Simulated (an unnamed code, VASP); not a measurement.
# Al26CoN27 (Co_Al): VASP beside the unnamed code, part 2 of 3

Aim: how closely do two programs agree when they are given the same cell, functional and k mesh? Of the first pair: The structure shown is the start of the unnamed-code relaxation below; VASP solves that cell, so the two are compared at the walk's first step.

VASP 6.6.1 and the unnamed code.

So far: The structure; the unnamed code: relaxation, r2SCAN.

### Step 3. VASP: single point, r2SCAN, start cell, pair 1

Level of this step: r2SCAN, spin-polarised from a ferromagnetic start; plane waves and PAW (Al, N, Co) (VASP).

The same cell, functional and mesh now go to VASP, with its own data sets.

Lines of VASP's logs that name or quote its potential files are left out.

The input, INCAR:

```
SYSTEM = Al26CoN27
PREC = Accurate
ENCUT = 580
EDIFF = 1E-06
NELM = 200
ISMEAR = 0
SIGMA = 0.01
LREAL = Auto
ALGO = Normal
METAGGA = R2SCAN
LASPH = .TRUE.
NELECT = 221
NBANDS = 152
ISPIN = 2
MAGMOM = 0 0 0 0 0 0 0 0 0 -0 0 0 0 0 0 0 0 -0 0 -0 0 0 0 -0 0 0 -0 0.01 0.01 0.01 0 0 0.01 0 0.31 0.03 0.01 0.02 0.01 0 0.31 0.02 0.31 0.3 -0 -0 0.03 -0 0.01 0.01 0.03 0.01 0.02 2.82
LMAXMIX = 4
LORBIT = 11
LWAVE = .FALSE.
LCHARG = .FALSE.
ISIF = 2
ISYM = 0
NUPDOWN = 5
GGA_COMPAT = .FALSE.
LMIXTAU = .TRUE.
NCORE = 2
```

The input, POSCAR:

```
Al26CoN27
1.0
    0.0000000000      6.5541898631      6.5541898631
    6.5541898631      0.0000000000      6.5541898631
    6.5541898631      6.5541898631      0.0000000000
Al N Co
26 27 1
Direct
    0.0025396731      0.9957537849      0.0048694805
    0.9939145034      0.0018785693      0.3375327151
    0.9981614051      0.9961132496      0.6729441155
    0.9942311711      0.3323516782      0.0026106964
    0.9944483604      0.3385477910      0.3337552841
    0.9963044250      0.3332806259      0.6642100078
    0.0034804454      0.6626079791      0.0041259867
    0.0021428278      0.6618606709      0.3309933867
    0.0059038570      0.6674910388      0.6634189871
    0.3360948563      0.9975599578      0.0045597550
    0.3317636574      0.9973368181      0.3399040990
    0.3328032214      0.9945760650      0.6719642842
    0.3396046722      0.3329142954      0.9961887738
    0.3313485031      0.3348319237      0.3386702318
    0.3303872859      0.3369780318      0.6620752665
    0.3303001660      0.6732047884      0.9984788356
    0.3340711889      0.6609950414      0.3383804934
    0.6648605840      0.0065934160      0.9976519600
    0.6661219146      0.0029952596      0.3273160444
    0.6720951166      0.0016372733      0.6623967402
    0.6673142053      0.3350288969      0.0039351927
    0.6616923816      0.3315370084      0.3348074355
    0.6637074285      0.3331533791      0.6635203726
    0.6617396033      0.6647506543      0.0052703691
    0.6633423186      0.6629254860      0.3388894045
    0.6611226697      0.6718042339      0.6661682971
    0.0857253164      0.0866126877      0.0840781258
    0.0886880014      0.0811639594      0.4119319178
    0.0789937446      0.0805152141      0.7552828196
    0.0793715182      0.4195908354      0.0797648544
    0.0849204878      0.4196517125      0.4101193368
    0.0865280091      0.4140726858      0.7542318888
    0.0826687220      0.7544728797      0.0853341926
    0.0886172070      0.7448945029      0.4151291093
    0.0790412714      0.7477086570      0.7507566309
    0.4153559871      0.0804387744      0.0898664842
    0.4157780835      0.0804821818      0.4139383443
    0.4119869208      0.0815968886      0.7506882777
    0.4125565564      0.4149960646      0.0829219189
    0.4119299343      0.4178597290      0.4146928998
    0.4204717223      0.4109288190      0.7488537260
    0.4139864814      0.7558055387      0.0792781428
    0.4174740215      0.7517398951      0.4103297366
    0.4110697212      0.7489631980      0.7546940359
    0.7511508825      0.0808910805      0.0889826984
    0.7497632969      0.0895620988      0.4145047758
    0.7456386834      0.0811014803      0.7557926462
    0.7445949998      0.4184205916      0.0820571285
    0.7466550561      0.4142707271      0.4230576254
    0.7548725477      0.4179492900      0.7495556434
    0.7470290154      0.7495976013      0.0803553164
    0.7453572603      0.7547204313      0.4193070475
    0.7550467874      0.7523199820      0.7466411719
    0.3351774279      0.6714308850      0.6610971898
```

The input, KPOINTS:

```
Points of the shifted mesh
1
Reciprocal
 0.2500000000  0.2500000000  0.2500000000 1
```

PAW data sets: Al, N and Co (PBE family, release 64).

On the command line:

```
> mpirun -np 8 vasp_std
```

Numbers of over 12 decimals in the logs are rounded to 6 here.

What it wrote:

```text
[banner, memory and clock lines left out]
running    8 mpi-ranks, on    1 nodes
[...]
|                                                                             |
|               ----> ADVICE to this user running VASP <----                  |
|                                                                             |
|     You enforced a specific xc type in the INCAR file but a different       |
|     [... a line on the potential file left out ...]
|     I HOPE YOU KNOW WHAT YOU ARE DOING!                                     |
|                                                                             |

 LDA part: xc-table for (None), standard interpolation
 POSCAR, INCAR and KPOINTS ok, starting setup
[...]
entering main loop
       N       E                     dE             d eps       ncg     rms          rms(c)
DAV:   1     0.105906832616E+04    0.10591E+04   -0.11058E+05   608   0.150E+03
DAV:   2    -0.505598300390E+03   -0.15647E+04   -0.14831E+04   744   0.316E+02
DAV:   3    -0.649048823732E+03   -0.14345E+03   -0.14063E+03   728   0.108E+02
DAV:   4    -0.653272882300E+03   -0.42241E+01   -0.41879E+01   736   0.215E+01
DAV:   5    -0.653423578844E+03   -0.15070E+00   -0.15051E+00   768   0.353E+00BRMIX: very serious problems
 the old and the new charge density differ
 old charge density:   222.00000 new  221.00000
    0.552E+01
DAV:   6    -0.576733742232E+03    0.76690E+02   -0.32942E+02   848   0.789E+01    0.107E+02
DAV:   7    -0.536312134645E+03    0.40422E+02   -0.11168E+02   856   0.673E+01    0.294E+01
DAV:   8    -0.523689200409E+03    0.12623E+02   -0.39804E+01   896   0.641E+01    0.307E+01
DAV:   9    -0.522947626704E+03    0.74157E+00   -0.10523E+01   864   0.185E+01    0.138E+01
[...]
DAV:  20    -0.522332204009E+03    0.45266E-05   -0.62778E-06   712   0.135E-02    0.404E-02
DAV:  21    -0.522332202595E+03    0.14137E-05   -0.39844E-06   608   0.130E-02    0.189E-02
DAV:  22    -0.522332202693E+03   -0.97520E-07   -0.23460E-06   504   0.629E-03
   1 F= -.52233220E+03 E0= -.52233220E+03  d E =-.194721E-12  mag=     5.0000
```

From OUTCAR (step 3):

```text
  FREE ENERGIE OF THE ION-ELECTRON SYSTEM (eV)
  ---------------------------------------------------
  free  energy   TOTEN  =      -522.3322026926 eV

  energy  without entropy=     -522.3322026926  energy(sigma->0) =     -522.33220269

 magnetization (x)
# of ion       s       p       d       tot
------------------------------------------
    1        0.000  -0.000   0.000  -0.000
    2        0.000  -0.000   0.000  -0.000
    3       -0.000   0.003   0.000   0.003
    4       -0.000  -0.000   0.000  -0.000
    5       -0.000   0.001   0.000   0.000
    6       -0.000   0.001   0.000   0.001
    7       -0.001   0.002   0.000   0.001
    8       -0.000   0.000   0.000   0.000
    9        0.001   0.003   0.000   0.005
   10       -0.000  -0.000   0.000  -0.001
   11        0.000   0.002   0.000   0.002
   12        0.000   0.005   0.000   0.006
   13       -0.000   0.002   0.000   0.002
[...]
--------------------------------------------------
tot          0.080   1.534   2.820   4.435
```

The cell holds one magnetic atom, so no antiferromagnetic order fits into it.

### Step 4. Differences

Known differences besides the potentials themselves: VASP starts from the moments at which the unnamed code ended; VASP keeps PBE cores, the unnamed code makes them for the functional; fixed occupations in the unnamed code, narrow Gaussian smearing in VASP; the cutoff is 500 eV in the unnamed code and 580 eV in VASP (PREC = Accurate, projectors in real space). Total energies have different zeros and are not compared.

Forces on 10 of the 54 atoms, those with the largest forces and the largest differences (eV/Å; atoms numbered as in POSCAR):

```csv
atom,"unnamed code x, y, z","VASP x, y, z"
Al9,"-0.988, -0.874, -1.876","-0.989, -0.870, -1.860"
Al12,"0.622, -1.600, 0.965","0.608, -1.606, 0.953"
Al13,"0.825, -0.128, -1.841","0.815, -0.149, -1.834"
Al14,"-1.735, -1.131, -0.772","-1.740, -1.135, -0.776"
Al17,"-0.457, -1.893, 0.272","-0.452, -1.882, 0.277"
Al23,"0.324, 1.906, 0.693","0.337, 1.905, 0.683"
N28,"1.581, 0.116, -1.041","1.588, 0.107, -1.044"
N35,"0.373, 1.202, 1.195","0.410, 1.175, 1.161"
N41,"0.571, -0.866, 0.385","0.542, -0.834, 0.346"
N43,"0.283, 0.826, -0.610","0.249, 0.784, -0.571"
```

The forces differ by 12 meV/Å r.m.s., which is 1.5 % of the r.m.s. force of 0.824 eV/Å (both taken over all components). Moments aren't recorded for both runs of this pair, so they may hold unlike magnetic states. The cell carries a charge of +1 e against a uniform background, so its pressure also hangs on how the neutralising background is counted, and in a defect's cell a gap may be the spacing between its levels.

### Step 5. The unnamed code: relaxation, r2SCAN

This run makes the geometry at which the two programs are then compared.

The structure compared here is the end of the unnamed-code relaxation.

This is the run of step 2 again, met here at its other cell.

### Step 6. VASP: single point, r2SCAN, relaxed atoms in a fixed cell, pair 2

The same cell, functional and mesh now go to VASP, with its own data sets.

INCAR is that of step 3.

The input, POSCAR:

```
Al26CoN27
1.0
    0.0000000000      6.5541898600      6.5541898600
    6.5541898600      0.0000000000      6.5541898600
    6.5541898600      6.5541898600      0.0000000000
Al N Co
26 27 1
Direct
    0.9984969660      0.0004057044      0.0009352874
    0.9985360499      0.0003314107      0.3332718340
    0.9984808087      0.0038927569      0.6654382857
    0.9985324659      0.3327762947      0.0008510920
    0.9990533320      0.3333184260      0.3338328844
    0.9990884448      0.3333744561      0.6670295774
    0.9984709052      0.6649290607      0.0044010593
    0.9991011652      0.6664953673      0.3338804450
    0.9981541600      0.6650266941      0.6655242501
    0.3315535166      0.0000525363      0.0005553388
    0.3306752291      0.0038634680      0.3332652234
    0.3306785969      0.0037090319      0.6654415836
    0.3306745118      0.3327344805      0.0043932540
    0.3322436765      0.3333745292      0.3338777656
    0.3307647125      0.3324178164      0.6655166664
    0.3306765622      0.6649455889      0.0042134430
    0.3307729831      0.6650398795      0.3329281546
    0.6659118765      0.0001735986      0.0006846334
    0.6661724129      0.0004141579      0.3332488244
    0.6657994431      0.0000490147      0.6663023298
    0.6661532474      0.3327622108      0.0009280557
    0.6660891825      0.3327793069      0.3332781503
    0.6695740313      0.3327594474      0.6654449866
    0.6657946883      0.6658077064      0.0005599818
    0.6695504241      0.6649449785      0.3332806876
    0.6693944129      0.6649576718      0.6654547987
    0.0825629278      0.0834494226      0.0839491996
    0.0824769724      0.0834214293      0.4172280057
    0.0824444112      0.0834570646      0.7507944170
    0.0824792700      0.4167180712      0.0839310817
    0.0825438507      0.4168006935      0.4173362535
    0.0825216703      0.4167897685      0.7507435831
    0.0824438592      0.7502661121      0.0839675966
    0.0825265999      0.7502262548      0.4172852907
    0.0808285269      0.7507581497      0.7512755129
    0.4158912113      0.0833501073      0.0838547168
    0.4160338504      0.0834542330      0.4172132672
    0.4158293592      0.0832238100      0.7505817459
    0.4160147208      0.4167066832      0.0839693218
    0.4159735447      0.4167932775      0.4172900852
    0.4164541812      0.4151070510      0.7512872362
    0.4158213282      0.7501014321      0.0837177432
    0.4164664103      0.7507732110      0.4156174033
    0.4158079437      0.7501171579      0.7506389240
    0.7491791388      0.0834324373      0.0839310030
    0.7492082932      0.0834495645      0.4172954481
    0.7490825423      0.0833551015      0.7506623027
    0.7492008301      0.4168160489      0.0839535622
    0.7491435037      0.4167371406      0.4172402912
    0.7491670348      0.4167215493      0.7508017548
    0.7490828969      0.7501602956      0.0838571739
    0.7491780924      0.7502891839      0.4172153011
    0.7489542562      0.7500904658      0.7505810976
    0.3322350113      0.6665649028      0.6671244318
```

KPOINTS is that of step 3.

On the command line:

```
> mpirun -np 8 vasp_std
```

What it wrote:

```text
[banner, memory and clock lines left out]
running    8 mpi-ranks, on    1 nodes
[...]
[... a notice as in an earlier step ...]

 LDA part: xc-table for (None), standard interpolation
 POSCAR, INCAR and KPOINTS ok, starting setup
[...]
entering main loop
       N       E                     dE             d eps       ncg     rms          rms(c)
DAV:   1     0.105900094440E+04    0.10590E+04   -0.11053E+05   608   0.150E+03
DAV:   2    -0.499694282572E+03   -0.15587E+04   -0.14749E+04   712   0.316E+02
DAV:   3    -0.648976167955E+03   -0.14928E+03   -0.14591E+03   728   0.110E+02
DAV:   4    -0.653481906649E+03   -0.45057E+01   -0.44638E+01   728   0.221E+01
DAV:   5    -0.653648563007E+03   -0.16666E+00   -0.16640E+00   784   0.370E+00BRMIX: very serious problems
 the old and the new charge density differ
 old charge density:   222.00000 new  221.00000
    0.556E+01
DAV:   6    -0.580002069788E+03    0.73646E+02   -0.32817E+02   816   0.761E+01    0.109E+02
DAV:   7    -0.539663047948E+03    0.40339E+02   -0.11064E+02   800   0.588E+01    0.317E+01
DAV:   8    -0.527390643852E+03    0.12272E+02   -0.42163E+01   872   0.667E+01    0.319E+01
DAV:   9    -0.524944793940E+03    0.24458E+01   -0.12072E+01   840   0.170E+01    0.147E+01
[...]
DAV:  18    -0.524169488172E+03   -0.49228E-04   -0.16085E-04   840   0.524E-02    0.626E-02
DAV:  19    -0.524169490973E+03   -0.28006E-05   -0.27392E-05   752   0.198E-02    0.433E-02
DAV:  20    -0.524169490023E+03    0.94962E-06   -0.27316E-06   600   0.615E-03
   1 F= -.52416949E+03 E0= -.52416949E+03  d E =-.474935E-48  mag=     5.0000
```

From OUTCAR (step 6):

```text
  FREE ENERGIE OF THE ION-ELECTRON SYSTEM (eV)
  ---------------------------------------------------
  free  energy   TOTEN  =      -524.1694900234 eV

  energy  without entropy=     -524.1694900234  energy(sigma->0) =     -524.16949002

 magnetization (x)
# of ion       s       p       d       tot
------------------------------------------
    1        0.000  -0.000   0.000   0.000
    2        0.000  -0.000   0.000   0.000
    3        0.000   0.003   0.000   0.003
    4        0.000  -0.000   0.000   0.000
    5       -0.000   0.001   0.000   0.000
    6       -0.000   0.001   0.000   0.001
    7        0.000   0.003   0.000   0.003
    8       -0.000   0.001   0.000   0.001
    9        0.002   0.004   0.000   0.006
   10       -0.000  -0.000   0.000  -0.000
   11        0.000   0.003   0.000   0.003
   12        0.001   0.004   0.000   0.005
   13        0.000   0.003   0.000   0.003
[...]
--------------------------------------------------
tot          0.089   1.492   2.850   4.431
```

The run ends at a pressure of -2.58 GPa, with forces up to 0.064 eV/Å.

### Step 7. Side by side

What differs besides the data sets and the points named for the pairs above, as far as they apply: site moments are counted in spheres of each program's own size. Total energies have different zeros and are not compared.

Compared:

```csv
quantity,unnamed code,VASP,difference
"total moment, fixed by the input (μB)",5.00,5.00,0.00
moment on Co54 (μB),2.82,3.00,-0.18
moment on N41 (μB),0.31,0.29,+0.01
moment on N35 (μB),0.31,0.29,+0.01
moment on N43 (μB),0.31,0.29,+0.01
moment on N44 (μB),0.30,0.29,+0.01
```

The largest component of a force difference here is 36 meV/Å. VASP's last cycles still show a density residual of 4e-03, so its state may not be settled. The cell carries a charge of +1 e against a uniform background, so its pressure also hangs on how the neutralising background is counted, and in a defect's cell a gap may be the spacing between its levels.

### Step 8. The unnamed code: relaxation, r2SCAN

This run makes the geometry at which the two programs are then compared.

The structure compared here is the end of the unnamed-code relaxation.

The input, input.yaml:

```yaml
crystal:
  lattice:
    - [0.0, 6.55418986, 6.55418986]
    - [6.55418986, 0.0, 6.55418986]
    - [6.55418986, 6.55418986, 0.0]
  atoms:
    - { symbol: Al, position: [0.0, 0.0, 0.0] }
    - { symbol: "N", position: [0.08333333, 0.08333333, 0.08333333] }
    - { symbol: Al, position: [0.0, 0.0, 0.33333333] }
    - { symbol: "N", position: [0.08333333, 0.08333333, 0.41666667] }
    - { symbol: Al, position: [0.0, 0.0, 0.66666667] }
    - { symbol: "N", position: [0.08333333, 0.08333333, 0.75] }
    - { symbol: Al, position: [0.0, 0.33333333, 0.0] }
    - { symbol: "N", position: [0.08333333, 0.41666667, 0.08333333] }
    - { symbol: Al, position: [0.0, 0.33333333, 0.33333333] }
    - { symbol: "N", position: [0.08333333, 0.41666667, 0.41666667] }
    - { symbol: Al, position: [0.0, 0.33333333, 0.66666667] }
    - { symbol: "N", position: [0.08333333, 0.41666667, 0.75] }
    - { symbol: Al, position: [0.0, 0.66666667, 0.0] }
    - { symbol: "N", position: [0.08333333, 0.75, 0.08333333] }
    - { symbol: Al, position: [0.0, 0.66666667, 0.33333333] }
    - { symbol: "N", position: [0.08333333, 0.75, 0.41666667] }
    - { symbol: Al, position: [0.0, 0.66666667, 0.66666667] }
    - { symbol: "N", position: [0.08333333, 0.75, 0.75] }
    - { symbol: Al, position: [0.33333333, 0.0, 0.0] }
    - { symbol: "N", position: [0.41666667, 0.08333333, 0.08333333] }
    - { symbol: Al, position: [0.33333333, 0.0, 0.33333333] }
    - { symbol: "N", position: [0.41666667, 0.08333333, 0.41666667] }
    - { symbol: Al, position: [0.33333333, 0.0, 0.66666667] }
    - { symbol: "N", position: [0.41666667, 0.08333333, 0.75] }
    - { symbol: Al, position: [0.33333333, 0.33333333, 0.0] }
    - { symbol: "N", position: [0.41666667, 0.41666667, 0.08333333] }
    - { symbol: Al, position: [0.33333333, 0.33333333, 0.33333333] }
    - { symbol: "N", position: [0.41666667, 0.41666667, 0.41666667] }
    - { symbol: Al, position: [0.33333333, 0.33333333, 0.66666667] }
    - { symbol: "N", position: [0.41666667, 0.41666667, 0.75] }
    - { symbol: Al, position: [0.33333333, 0.66666667, 0.0] }
    - { symbol: "N", position: [0.41666667, 0.75, 0.08333333] }
    - { symbol: Al, position: [0.33333333, 0.66666667, 0.33333333] }
    - { symbol: "N", position: [0.41666667, 0.75, 0.41666667] }
    - { symbol: Co, position: [0.33333333, 0.66666667, 0.66666667], spin: 3.0 }
    - { symbol: "N", position: [0.41666667, 0.75, 0.75] }
    - { symbol: Al, position: [0.66666667, 0.0, 0.0] }
    - { symbol: "N", position: [0.75, 0.08333333, 0.08333333] }
    - { symbol: Al, position: [0.66666667, 0.0, 0.33333333] }
    - { symbol: "N", position: [0.75, 0.08333333, 0.41666667] }
    - { symbol: Al, position: [0.66666667, 0.0, 0.66666667] }
    - { symbol: "N", position: [0.75, 0.08333333, 0.75] }
    - { symbol: Al, position: [0.66666667, 0.33333333, 0.0] }
    - { symbol: "N", position: [0.75, 0.41666667, 0.08333333] }
    - { symbol: Al, position: [0.66666667, 0.33333333, 0.33333333] }
    - { symbol: "N", position: [0.75, 0.41666667, 0.41666667] }
    - { symbol: Al, position: [0.66666667, 0.33333333, 0.66666667] }
    - { symbol: "N", position: [0.75, 0.41666667, 0.75] }
    - { symbol: Al, position: [0.66666667, 0.66666667, 0.0] }
    - { symbol: "N", position: [0.75, 0.75, 0.08333333] }
    - { symbol: Al, position: [0.66666667, 0.66666667, 0.33333333] }
    - { symbol: "N", position: [0.75, 0.75, 0.41666667] }
    - { symbol: Al, position: [0.66666667, 0.66666667, 0.66666667] }
    - { symbol: "N", position: [0.75, 0.75, 0.75] }
  host:
    repeats: [3, 3, 3]
    atoms:
      - { symbol: Al, position: [0.0, 0.0, 0.0] }
      - { symbol: "N", position: [0.25, 0.25, 0.25] }
total_charge: -1
basis:
  ecutwfc: 500
  xc_grid: 2
hamiltonian:
  xc: r2scan
  pseudopotentials: { kind: paw, paw: { folder: soft_1 } }
kpoints:
  mp_grid: { grid: [1, 1, 1], shift: [0.25, 0.25, 0.25] }
magnetization:
  spin_polarized: true
  initial_magnetization: 3
  spin_locking: { lock_magnetization: hard }
scf:
  occupations: { method: fixed }
  max_iter: 100
output:
  forces: true
  charged_corrections:
    epsilon: 4.64
    static_epsilon: 8.51
    defect_position: [0.333333, 0.666667, 0.666667]
relax:
  f_tol: 0.02
  max_steps: 80
  random_displacement: { amplitude: 0.05, seed: 563 }
checkpoint:
  write: "../qm1_M3.relax.run"
  compress: false
  write_wavefunctions: true
  write_every: 100000
```

On the command line:

```
> dft run input.yaml --threads 4 --pin off --max-ram 7536MiB --backend cpu --events-out ev --progress --plain --runs-dir out
```

What it wrote:

```text
[...]
Crystal: 54 atoms, lattice volume = 563.102 Å³
Basis set: ecut = 500 eV, 14331 PW (Γ), exchange–correlation on 144×144×144 points (8 copies of the dense FFT grid, shifted against one another)
Bands: 171, of which v1, the nominal top of the filled ones, is band 116 counted from 1 (115 counted from 0)
Symmetry: 1 space group operations
k-points: 1
[...]
Starting moments: Σ|m| = 3 μB on 1 of 54 sites
[...]
- { symbol: N, position: [0.083523, 0.750580, 0.416530] }
[...]
- { symbol: Co, position: [0.333586, 0.667226, 0.666513] }
[...]
- { symbol: Al, position: [0.665323, 0.334057, 0.667121] }
    - { symbol: N, position: [0.750887, 0.417302, 0.749730] }
    - { symbol: Al, position: [0.666438, 0.668106, -0.000603232] }
    - { symbol: N, position: [0.750640, 0.750451, 0.083591] }
    - { symbol: Al, position: [0.665261, 0.667900, 0.333281] }
    - { symbol: N, position: [0.750848, 0.750622, 0.416425] }
    - { symbol: Al, position: [0.665184, 0.668054, 0.667156] }
    - { symbol: N, position: [0.750450, 0.750513, 0.749695] }
```

The job ended after 1.9 min (4 threads of Arm Neoverse V1, shared host; peak memory 1.9 GiB).

(Continued in part 3 of 3.)

[Lines on the potential files, build, host, timing and source positions are cut from VASP's logs without a mark.]

[Logs are printed without paths, hosts, clocks, repeated set-up lines and the standing remarks that a program may print on its own settings, such as how far it seeks lower states.]

[Hosts, paths, dates, database ids (printed as entryN), source tags and the programs' standing remarks are cut or masked in the printed files.]

[VASP runs that did not converge can be left out without a line of their own.]
